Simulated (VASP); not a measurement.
VASP runs on BN (space group F-43m) share one base input (PBE GGA, plane waves, VASP's PBE PAW potentials (set 64)) and change the settings named in each case.

INCAR:
```
! general
SYSTEM = BN
PREC   = Accurate
ENCUT  = 400
LREAL  = F
LASPH  = T

! electronic loop
EDIFF  = 1E-6
NELM   = 100
ALGO   = Normal

! smearing
ISMEAR = 0
SIGMA  = 0.01

! functional
GGA    = PE

! ions
ISIF   = 2

! output
LWAVE  = F
LCHARG = F
```

File POSCAR:
```
BN
1
    0.0000000000     1.8394700000     1.8394700000
    1.8394700000     0.0000000000     1.8394700000
    1.8394700000     1.8394700000     0.0000000000
B N
1 1
Direct
  0.0000000000   0.0000000000   0.0000000000
  0.7500000000   0.7500000000   0.7500000000
```

KPOINTS:
```
kpoints
0
Gamma
10 10 10
```

POTCAR, in this order: B N (PBE.64 set). Program: vasp_std.

```json
[
 {"change": "base run", "E(σ→0) (eV/atom)": "-8.7128", "pressure (GPa)": "-21.05", "gap on the mesh (eV)": "4.38"},
 {"change": "GGA = 91", "E(σ→0) (eV/atom)": "-8.7405", "pressure (GPa)": "…", "gap on the mesh (eV)": "…"},
 {"change": "ENCUT = 160", "E(σ→0) (eV/atom)": "-8.1130", "pressure (GPa)": "-229.15", "gap on the mesh (eV)": "3.75"},
 {"change": "ISYM = 0", "E(σ→0) (eV/atom)": "-8.7128", "pressure (GPa)": "-21.05", "gap on the mesh (eV)": "4.38"},
 {"change": "NBANDS = 5", "E(σ→0) (eV/atom)": "-8.7128", "pressure (GPa)": "-21.06", "gap on the mesh (eV)": "4.38"},
 {"change": "AEXX = 0.25, HFSCREEN = 0.2, ISYM = 3, LHFCALC = .TRUE., PRECFOCK = Fast, KPOINTS 8×8×8 Γ-centred mesh", "E(σ→0) (eV/atom)": "-10.1473", "pressure (GPa)": "-30.22", "gap on the mesh (eV)": "5.71"},
 {"change": "GGA = RE, IVDW = 10", "E(σ→0) (eV/atom)": "-8.7831", "pressure (GPa)": "…", "gap on the mesh (eV)": "…"}
]
```

What belongs in the gaps?

- GGA = RE, IVDW = 10, pressure (GPa): -23.27
- GGA = RE, IVDW = 10, gap on the mesh (eV): 4.41
- GGA = 91, pressure (GPa): -21.25
- GGA = 91, gap on the mesh (eV): 4.43

Energies of different potentials or functionals have different zeros. The pressures include Pulay stress from the finite plane-wave cutoff, which makes them too negative: it dominates at 160 eV and is not negligible at 400 eV, so they are not converged pressures of the crystal.

Left out are runs that ran out of time, are held back, or changed the cell or the kind of run, fixed moments of cells without a moment, rows past the twelfth, gaps on odd meshes, pressures of charged cells and columns that move by less than the noise.

The structure comes from a computed database's BN entry; how it stands against other phases isn't given here. The cell was not relaxed at this level, its lattice was scaled by up to 2.5 %.
